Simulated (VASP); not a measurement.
Computed with HSE06 screened hybrid, VASP's PBE PAW potentials (set 64) (plane waves; VASP 6.6.1).

The input files of a VASP run:

File POSCAR:
```
Zn35O36
9.8646430
  0.4999999184  -0.8660254002   0.0000000000
  0.4999999184   0.8660254002   0.0000000000
  0.0000000000   0.0000000000   1.0730013665
Zn O
35 36
Cart
  0.1668275079  -0.0960480863   0.2689506319
  0.1665548736   0.0963554266   0.0006032180
  0.1666363234  -0.0962666740   0.8059267383
  0.1687220322   0.0962156703   0.5374231717
  0.3352859330   0.1913424976   0.2710406471
  0.3331915895   0.3847824096   0.0006400020
  0.3343752368   0.1915481780   0.8024126916
  0.3345226506   0.3831450089   0.5374300151
  0.4999828894   0.4809296066   0.2688859967
  0.4999434308   0.6735910542   0.0011923037
  0.4998369196   0.4810131160   0.8058409133
  0.4998918756   0.6736680209   0.5378933778
  0.3327821275  -0.3845688554   0.2698294092
  0.3333653072  -0.1926259242   0.0007441877
  0.3335528251  -0.3852274581   0.8055515299
  0.3342536582  -0.1902208393   0.5374630814
  0.4999828378  -0.0937480209   0.2710622245
  0.4999169936   0.0961768222   1.0680898110
  0.4998232564  -0.0950194554   0.8026657952
  0.6646288580   0.1915606715   0.2709279937
  0.6667412571   0.3847496786   0.0004281973
  0.6650126195   0.1915525416   0.8021735668
  0.6654336438   0.3833557852   0.5373759767
  0.4999478423  -0.6741725428   0.2697749939
  0.4999979795  -0.4811433419   0.0020511530
  0.4997952785  -0.6731996716   0.8055019881
  0.4999384449  -0.4809460899   0.5354862802
  0.6671762009  -0.3846028755   0.2698936834
  0.6665550771  -0.1925952589   0.0007741968
  0.6662378213  -0.3852390002   0.8055981017
  0.6655522775  -0.1902796368   0.5374546038
  0.8330416840  -0.0959414065   0.2688637921
  0.8332416518   0.0963855890   0.0005203186
  0.8330843297  -0.0962324014   0.8058876857
  0.8310056743   0.0963151494   0.5373340158
  0.1662069842  -0.0963053141   0.4728992236
  0.1664819818   0.0960121042   0.2032706833
  0.1664487327  -0.0963900924   1.0089176538
  0.1657929709   0.0958955914   0.7404559216
  0.3160237625   0.2024430354   0.4654582742
  0.3334806339   0.3852089544   0.2032974587
  0.3315508401   0.1933407139   1.0086052226
  0.3330963598   0.3854540962   0.7404861282
  0.4999083830   0.4816162744   0.4728165274
  0.4999138670   0.6736730506   0.2044793964
  0.4999288000   0.4813300614   1.0088197695
  0.4998156423   0.6735536421   0.7408588800
  0.3324922392  -0.3842160622   0.4732176282
  0.3330178553  -0.1923498338   0.2033788421
  0.3336225673  -0.3851551806   1.0087317578
  0.3326055240  -0.1929884738   0.7405094463
  0.4999361905  -0.1157085024   0.4655641508
  0.4999764464   0.0963631235   0.2006618851
  0.4999593965  -0.0982453999   1.0088001713
  0.4997555958   0.0959344462   0.7616242694
  0.6838155442   0.2026125370   0.4654138094
  0.6664705037   0.3853260205   0.2031358793
  0.6682151016   0.1933176904   1.0084510693
  0.6666212331   0.3855353831   0.7404446075
  0.4999196153  -0.6742850198   0.4731515779
  0.4999822220  -0.4810730771   0.2055159627
  0.4999173893  -0.6732413271   1.0087003671
  0.4999069003  -0.4811484878   0.7394788036
  0.6674464800  -0.3843071910   0.4732765181
  0.6669078562  -0.1923786857   0.2033704519
  0.6663430450  -0.3851228880   1.0087993295
  0.6670688180  -0.1930010964   0.7405247291
  0.8335794530  -0.0962605540   0.4728354183
  0.8333787562   0.0960971526   0.2031891165
  0.8334249945  -0.0963613454   1.0088810022
  0.8337711136   0.0959541646   0.7403982746
```

### KPOINTS
```
Regular mesh
0
G
1 1 1
```

**INCAR**
```
NELM  =  50   # most electronic steps
ISPIN  =  2   # spin-polarised
SIGMA  =  0.05   # width (eV)
LMAXMIX  =  4
PRECFOCK  =  Fast
NELMIN  =  4
ALGO  =  Normal   # blocked Davidson
MAGMOM  =  71*0.0423
SYSTEM  =  Zn35O36
EDIFF  =  1E-5   # SCF stop (eV)
LREAL  =  Auto   # projection in real space or not
ISIF  =  0
NELECT  =  635.0
ISYM  =  0
NUPDOWN  =  3
ENCUT  =  400   # plane-wave cut-off (eV)
LCHARG  =  F
LASPH  =  T   # aspherical one-centre terms
HFSCREEN  =  0.2   # 1/Angstrom
LWAVE  =  F
LHFCALC  =  T
LORBIT  =  10
AEXX  =  0.25
GGA  =  PE   # PBE
PREC  =  Normal
ISMEAR  =  0   # Gaussian
```

POTCAR, in this order: Zn O (PBE.64 set). Program: vasp_gam. Read from the step before: WAVECAR.

What VASP printed:

### OSZICAR
```
       N       E                     dE             d eps       ncg     rms          rms(c)
DAV:   1    -0.401033250341E+03   -0.40103E+03   -0.23767E+01  1881   0.425E+01    0.117E+01
DAV:   2    -0.401066206706E+03   -0.32956E-01   -0.12311E+01  1905   0.159E+01    0.505E+00
DAV:   3    -0.401111954334E+03   -0.45748E-01   -0.32031E+00  2055   0.672E+00    0.321E+00
DAV:   4    -0.401117447393E+03   -0.54931E-02   -0.92392E-01  1839   0.283E+00    0.222E+00
DAV:   5    -0.401054341073E+03    0.63106E-01   -0.18064E-01  1875   0.170E+00    0.123E+00
DAV:   6    -0.401038403849E+03    0.15937E-01   -0.11373E-01  1686   0.113E+00    0.676E-01
DAV:   7    -0.401033491955E+03    0.49119E-02   -0.22395E-02  1920   0.941E-01    0.420E-01
DAV:   8    -0.401039809005E+03   -0.63170E-02   -0.24361E-02  1758   0.532E-01    0.468E-01
DAV:   9    -0.401043985368E+03   -0.41764E-02   -0.11088E-02  1920   0.405E-01    0.479E-01
DAV:  10    -0.401044754029E+03   -0.76866E-03   -0.17178E-02  2181   0.521E-01    0.391E-01
DAV:  11    -0.401044179125E+03    0.57490E-03   -0.14681E-02  2235   0.539E-01    0.298E-01
DAV:  12    -0.401043024119E+03    0.11550E-02   -0.47902E-03  2055   0.338E-01    0.202E-01
DAV:  13    -0.401042796465E+03    0.22765E-03   -0.36426E-03  1686   0.163E-01    0.153E-01
DAV:  14    -0.401043089839E+03   -0.29337E-03   -0.13320E-03  1875   0.112E-01    0.139E-01
DAV:  15    -0.401043576035E+03   -0.48620E-03   -0.20685E-03  1911   0.135E-01    0.137E-01
DAV:  16    -0.401043820087E+03   -0.24405E-03   -0.12440E-03  2217   0.157E-01    0.131E-01
DAV:  17    -0.401043731524E+03    0.88563E-04   -0.11053E-03  2361   0.172E-01    0.106E-01
DAV:  18    -0.401043563189E+03    0.16833E-03   -0.72069E-04  2073   0.134E-01    0.749E-02
DAV:  19    -0.401043498274E+03    0.64915E-04   -0.44059E-04  1902   0.676E-02    0.571E-02
DAV:  20    -0.401043519163E+03   -0.20889E-04   -0.21693E-04  1794   0.403E-02    0.490E-02
DAV:  21    -0.401043565681E+03   -0.46517E-04   -0.20619E-04  1578   0.326E-02    0.426E-02
DAV:  22    -0.401043605385E+03   -0.39704E-04   -0.16901E-04  1704   0.555E-02    0.428E-02
DAV:  23    -0.401043607652E+03   -0.22671E-05   -0.10353E-04  1686   0.536E-02    0.375E-02
DAV:  24    -0.401043591003E+03    0.16649E-04   -0.97793E-05  1722   0.476E-02    0.277E-02
DAV:  25    -0.401043579857E+03    0.11146E-04   -0.58795E-05  1659   0.294E-02    0.200E-02
DAV:  26    -0.401043579485E+03    0.37179E-06   -0.29667E-05  1416   0.143E-02
   1 F= -.40104358E+03 E0= -.40104358E+03  d E =-.113803E-12  mag=     3.0000
```

File OUTCAR:
```
------------------------ aborting loop because EDIFF is reached ----------------------------------------
  volume of cell :      892.02
      direct lattice vectors                 reciprocal lattice vectors
     4.932320695 -8.543031402  0.000000000     0.101372159 -0.058527234  0.000000000
     4.932320695  8.543031402  0.000000000     0.101372159  0.058527234  0.000000000
     0.000000000  0.000000000 10.584775419     0.000000000  0.000000000  0.094475316
  FREE ENERGIE OF THE ION-ELECTRON SYSTEM (eV)
  ---------------------------------------------------
  free  energy   TOTEN  =      -401.0435794854 eV

  energy  without entropy=     -401.0435794854  energy(sigma->0) =     -401.04357949

  exchange ACFDT corr.  =         0.00000000  see jH, gK, PRB 81, 115126

 total charge

# of ion       s       p       d       tot
------------------------------------------
    1        0.406   0.447   9.921  10.774
    2        0.407   0.449   9.922  10.778
    3        0.405   0.448   9.923  10.776
    4        0.416   0.467   9.915  10.798
    5        0.411   0.459   9.912  10.781
    6        0.407   0.449   9.922  10.778
    7        0.412   0.461   9.913  10.786
    8        0.416   0.467   9.915  10.798
    9        0.406   0.447   9.921  10.774
   10        0.405   0.446   9.923  10.774
   11        0.405   0.448   9.923  10.776
   12        0.405   0.448   9.923  10.777
   13        0.404   0.444   9.919  10.767
   14        0.407   0.449   9.922  10.778
   15        0.404   0.446   9.923  10.774
   16        0.416   0.467   9.915  10.798
   17        0.411   0.459   9.912  10.781
   18        0.402   0.439   9.921  10.762
   19        0.412   0.462   9.913  10.787
   20        0.411   0.459   9.912  10.781
   21        0.407   0.449   9.922  10.778
   22        0.412   0.462   9.913  10.786
   23        0.416   0.468   9.915  10.798
   24        0.404   0.444   9.919  10.767
   25        0.405   0.445   9.922  10.772
   26        0.404   0.446   9.923  10.774
   27        0.404   0.444   9.917  10.765
   28        0.404   0.444   9.919  10.767
   29        0.407   0.449   9.922  10.778
   30        0.404   0.446   9.923  10.774
   31        0.416   0.467   9.915  10.797
   32        0.406   0.447   9.921  10.774
   33        0.407   0.449   9.922  10.778
   34        0.405   0.448   9.923  10.776
   35        0.416   0.467   9.915  10.798
   36        1.571   3.493   0.000   5.064
   37        1.572   3.488   0.000   5.060
   38        1.571   3.494   0.000   5.065
   39        1.570   3.495   0.000   5.065
   40        1.595   3.396   0.000   4.991
   41        1.572   3.488   0.000   5.060
   42        1.573   3.484   0.000   5.057
   43        1.570   3.495   0.000   5.065
   44        1.571   3.493   0.000   5.064
   45        1.571   3.494   0.000   5.065
   46        1.571   3.494   0.000   5.065
   47        1.571   3.494   0.000   5.065
   48        1.578   3.468   0.000   5.046
   49        1.572   3.488   0.000   5.060
   50        1.571   3.494   0.000   5.065
   51        1.570   3.495   0.000   5.065
   52        1.595   3.396   0.000   4.991
   53        1.572   3.482   0.000   5.054
   54        1.573   3.484   0.000   5.057
   55        1.598   3.386   0.000   4.984
   56        1.595   3.396   0.000   4.991
   57        1.572   3.488   0.000   5.060
   58        1.573   3.484   0.000   5.057
   59        1.570   3.495   0.000   5.065
   60        1.578   3.468   0.000   5.046
   61        1.571   3.492   0.000   5.062
   62        1.571   3.494   0.000   5.065
   63        1.570   3.494   0.000   5.064
   64        1.578   3.468   0.000   5.046
   65        1.572   3.488   0.000   5.060
   66        1.571   3.494   0.000   5.065
   67        1.570   3.495   0.000   5.065
   68        1.571   3.493   0.000   5.063
   69        1.572   3.488   0.000   5.060
   70        1.571   3.494   0.000   5.065
   71        1.570   3.495   0.000   5.065
--------------------------------------------------
tot         70.967 141.063 347.162 559.192

 magnetization (x)

# of ion       s       p       d       tot
------------------------------------------
    1       -0.001  -0.001   0.002   0.001
    2       -0.001  -0.000   0.004   0.002
    3       -0.000  -0.000   0.001   0.000
    4       -0.007  -0.006   0.024   0.010
    5       -0.006  -0.007   0.022   0.010
    6       -0.001  -0.000   0.004   0.002
    7       -0.006  -0.007   0.022   0.009
    8       -0.007  -0.006   0.024   0.010
    9       -0.001  -0.001   0.002   0.001
   10       -0.000  -0.000   0.001   0.000
   11       -0.000  -0.000   0.001   0.000
   12       -0.001  -0.001   0.001   0.000
   13       -0.001  -0.002   0.004   0.001
   14       -0.001  -0.000   0.004   0.002
...
```
(Selected blocks of OUTCAR.)

The cell is charged, with a uniform compensating background. The supercell is sampled at Γ alone, which is coarse: total energies, pressure and levels can be off, energies of defects by several tenths of an eV.

The cell is a supercell with a defect, built from ZnO (wurtzite): vac_Zn, charge +1. The cell's shape comes from a PBE relaxation.
